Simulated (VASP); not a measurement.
These are PBE GGA with D3 dispersion (Becke-Johnson damping), VASP's PBE PAW potentials (set 64) (plane waves; VASP) values and carry that method's errors.

VASP input:

**POSCAR**
```
Mg2Sn
1
    0.0000000000     3.3579437044     3.3579437044
    3.3579437044    -0.0000000000     3.3579437044
    3.3579437044     3.3579437044     0.0000000000
Mg Sn
2 1
Direct
  0.2500000000   0.2500000000   0.2500000000
  0.7500000000   0.7500000000   0.7500000000
  0.0000000000   1.0000000000   0.0000000000
```

### KPOINTS
```
Automatic mesh
0
G
 7 7 7
```

INCAR:
```
! general
SYSTEM   =  Mg2Sn
PREC     =  Accurate
ENCUT    =  520
LREAL    =  .FALSE.   ! projection in real space or not
LASPH    =  .TRUE.

! electronic loop
EDIFF    =  1E-6
NELM     =  100
ALGO     =  Normal   ! blocked Davidson
LMAXMIX  =  4   ! l cut-off of mixed one-centre charges

! smearing
ISMEAR   =  1   ! Methfessel-Paxton
SIGMA    =  0.1   ! width (eV)

! functional
GGA      =  PE   ! PBE
IVDW     =  12

! ions
IBRION   =  2   ! conjugate gradients
NSW      =  60   ! most ionic steps
ISIF     =  3   ! ions, shape and volume
EDIFFG   =  -0.02

! output
LWAVE    =  .FALSE.
LCHARG   =  .FALSE.
```

POTCAR, in this order: Mg Sn_d (PBE.64 set). Program: vasp_std.

What VASP printed:

File OSZICAR:
```
       N       E                     dE             d eps       ncg     rms          rms(c)
DAV:   1     0.921855470226E+02    0.92186E+02   -0.85276E+03   520   0.142E+03
DAV:   2    -0.805779569052E-01   -0.92266E+02   -0.89846E+02   545   0.330E+02
DAV:   3    -0.749876946282E+01   -0.74182E+01   -0.73028E+01   653   0.853E+01
DAV:   4    -0.768968466960E+01   -0.19092E+00   -0.19082E+00   628   0.152E+01
DAV:   5    -0.769809226038E+01   -0.84076E-02   -0.84075E-02   723   0.297E+00    0.329E+00
DAV:   6    -0.746573742064E+01    0.23235E+00   -0.25894E-01   630   0.225E+00    0.187E+00
DAV:   7    -0.740250934773E+01    0.63228E-01   -0.22084E-01   620   0.319E+00    0.468E-01
DAV:   8    -0.740384723073E+01   -0.13379E-02   -0.15845E-02   615   0.168E+00    0.167E-01
DAV:   9    -0.740406453386E+01   -0.21730E-03   -0.14818E-03   645   0.507E-01    0.356E-02
DAV:  10    -0.740405095544E+01    0.13578E-04   -0.12791E-04   594   0.767E-02    0.143E-02
DAV:  11    -0.740406259184E+01   -0.11636E-04   -0.56893E-05   583   0.691E-02    0.101E-02
DAV:  12    -0.740406257799E+01    0.13852E-07   -0.15169E-06   580   0.166E-02
   1 F= -.83088431E+01 E0= -.83089912E+01  d E =-.830884E+01
       N       E                     dE             d eps       ncg     rms          rms(c)
DAV:   1    -0.740299825168E+01    0.10643E-02   -0.48480E-02   645   0.370E+00    0.251E-01
DAV:   2    -0.740105681897E+01    0.19414E-02   -0.36597E-03   640   0.102E+00    0.111E-01
DAV:   3    -0.740067450676E+01    0.38231E-03   -0.10054E-03   665   0.510E-01    0.218E-02
DAV:   4    -0.740065370116E+01    0.20806E-04   -0.46708E-05   586   0.688E-02    0.604E-03
DAV:   5    -0.740065265951E+01    0.10417E-05   -0.25915E-06   629   0.149E-02    0.248E-03
DAV:   6    -0.740065314357E+01   -0.48405E-06   -0.89937E-07   315   0.157E-02
   2 F= -.83091083E+01 E0= -.83092227E+01  d E =-.265179E-03
```

OUTCAR:
```
------------------------ aborting loop because EDIFF is reached ----------------------------------------
 Edisp (eV)   -0.90846
  FORCE on cell =-STRESS in cart. coord.  units (eV):
  Direction    XX          YY          ZZ          XY          YZ          ZX
  --------------------------------------------------------------------------------------
  Total      -0.02746    -0.02746    -0.02746     0.00000    -0.00000    -0.00000
  in kB      -0.58319    -0.58319    -0.58319     0.00000    -0.00000    -0.00000
  external pressure =       -0.58 kB  Pullay stress =        0.00 kB
  volume of cell :       75.44
      direct lattice vectors                 reciprocal lattice vectors
     0.000000000  3.353722179  3.353722179    -0.149088080  0.149088080  0.149088080
     3.353722179  0.000000000  3.353722179     0.149088080 -0.149088080  0.149088080
     3.353722179  3.353722179 -0.000000000     0.149088080  0.149088080 -0.149088080
  FREE ENERGIE OF THE ION-ELECTRON SYSTEM (eV)
  ---------------------------------------------------
  free  energy   TOTEN  =        -8.3091082565 eV

  energy  without entropy=       -8.3094515751  energy(sigma->0) =       -8.30922270

 reached required accuracy - stopping structural energy minimisation
```
(Selected blocks of OUTCAR.)

CONTCAR:
```
Mg2Sn
   1.00000000000000
     0.0000000000000000    3.3537221788852403    3.3537221788852403
     3.3537221788852403    0.0000000000000000    3.3537221788852403
     3.3537221788852403    3.3537221788852403   -0.0000000000000000
  Mg              Sn
     2     1
Direct
     0.2500000000000000    0.2500000000000000    0.2500000000000000
     0.7500000000000000    0.7500000000000000    0.7500000000000000
     1.0000000000000000    1.0000000000000000    1.0000000000000000
```

The compound is Mg2Sn in the antifluorite structure. This run relaxes it. Symmetry was kept, so distortions that lower it aren't found. The start is the result of an earlier pass.
